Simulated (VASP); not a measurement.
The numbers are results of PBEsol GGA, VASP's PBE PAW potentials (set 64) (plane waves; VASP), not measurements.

A VASP calculation is set up with these files.

File KPOINTS:
```
Automatic mesh
0
Gamma
11 11 11
0 0 0
```

INCAR:
```
ALGO  =  Normal
EDIFF  =  1E-6
EDIFFG  =  -0.02
ENCUT  =  400
GGA  =  PS
IBRION  =  2
ISIF  =  3
ISMEAR  =  1
LASPH  =  .TRUE.
LCHARG  =  .FALSE.
LMAXMIX  =  6
LREAL  =  .FALSE.
LWAVE  =  .FALSE.
NELM  =  100
NSW  =  60
PREC  =  Accurate
SIGMA  =  0.1
SYSTEM  =  ZrAu2
```

POSCAR:
```
ZrAu2
1
   -1.7700709924     1.7700709924     4.3682677376
    1.7700709924    -1.7700709924     4.3682677376
    1.7700709924     1.7700709924    -4.3682677376
Zr Au
1 2
Direct
  0.0000000000   0.0000000000   0.0000000000
  0.6683858072   0.6683858072   0.0000000000
  0.3316141928   0.3316141928   0.0000000000
```

POTCAR, in this order: Zr_sv Au (PBE.64 set). Program: vasp_std.

Unless said otherwise, spin-orbit coupling is left out, though it shifts the bands of the heavy elements here.

Question: Predict the energy per atom (σ→0), volume per atom, band gap (on the k-mesh).

Answer: 
| Item | Value |
|---|---|
| energy per atom (σ→0) | -6.283 eV/atom |
| band gap (on the k-mesh) | none (metal, semimetal or under 0.01 eV) |
| volume per atom | 18.23 Å^3/atom |

### OSZICAR
```
...
   3 F= -.18847456E+02 E0= -.18847584E+02  d E =-.105069E-03
       N       E                     dE             d eps       ncg     rms          rms(c)
DAV:   1    -0.188476525644E+02   -0.19603E-03   -0.60022E-02  5292   0.140E+00    0.111E-01
DAV:   2    -0.188475571763E+02    0.95388E-04   -0.11375E-03  5867   0.272E-01    0.384E-02
DAV:   3    -0.188475346973E+02    0.22479E-04   -0.85896E-05  6717   0.634E-02    0.158E-02
DAV:   4    -0.188475308212E+02    0.38761E-05   -0.21626E-05  7311   0.321E-02    0.117E-02
DAV:   5    -0.188475305627E+02    0.25847E-06   -0.20228E-06  4104   0.898E-03
   4 F= -.18847531E+02 E0= -.18847661E+02  d E =-.742445E-04
```

The structure comes from a computed database's ZrAu2 entry (I4/mmm); how it stands against other phases isn't given here. This run relaxes it. Symmetry was kept, so distortions that lower it aren't found. The start is the result of an earlier pass.
